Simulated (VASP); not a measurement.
Wanted: the native input for a VASP 6.6.1 run.

```yaml
Task: single point
Functional: PBE
Potentials_or_basis: VASP PAW PBE potentials, release 64 (La, Sb)
Cutoff: 520 eV
k_mesh: 6 × 6 × 6
Occupations: fermi-dirac, width 0.02 eV
Spin: no spin polarisation
Dipole_correction: no
Further_INCAR_settings: ALGO = Fast; EDIFF = 1e-07; NBANDS = 15
```

The structure of LaSb lies in POSCAR:

```
LaSb
1.0
    0.0110927660      3.6369724434      3.6369724434
    3.6369724434      0.0110927660      3.6369724434
    3.6480652093      3.6480652093     -0.0000000001
La Sb
1 1
Direct
    0.0006823907      0.0006823907     -0.0006823907
    0.2493176093      0.2493176093      0.2506823907
```

The cell was built by a generator and needn't be a form met in nature.

The cell isn't the ideal one: shear_xy strain +0.6%.

One way to write it, as run:

INCAR

```
ALGO = Fast ; EDIFF = 1E-7
ENCUT = 520 ; GGA = PE
ISIF = 2 ; ISMEAR = -1
LASPH = True ; LCHARG = False
LREAL = False ; LWAVE = False
NBANDS = 15 ; NELM = 100
PREC = Accurate ; SIGMA = 0.02
```

KPOINTS

```
k-points
0
Gamma
  6 6 6
```

Potentials or basis: VASP PAW PBE potentials, release 64 (La, Sb).

The run is started by

```sh
$ cat potpaw_PBE.64/La/POTCAR potpaw_PBE.64/Sb/POTCAR > POTCAR
$ mpirun -np 1 vasp_std > vasp.out
```

It gave:

The pressure is 0.1 GPa and the band gap on the k mesh is 1.32 eV, direct.

Caveat: spin-orbit coupling is left out, which moves the levels of the heavy elements.

It took 3.1 min on 1 thread of Intel(R) Xeon(R) Platinum 8375C CPU @ 2.90GHz (Ice Lake), on a shared host, peak memory 0.31 GiB.
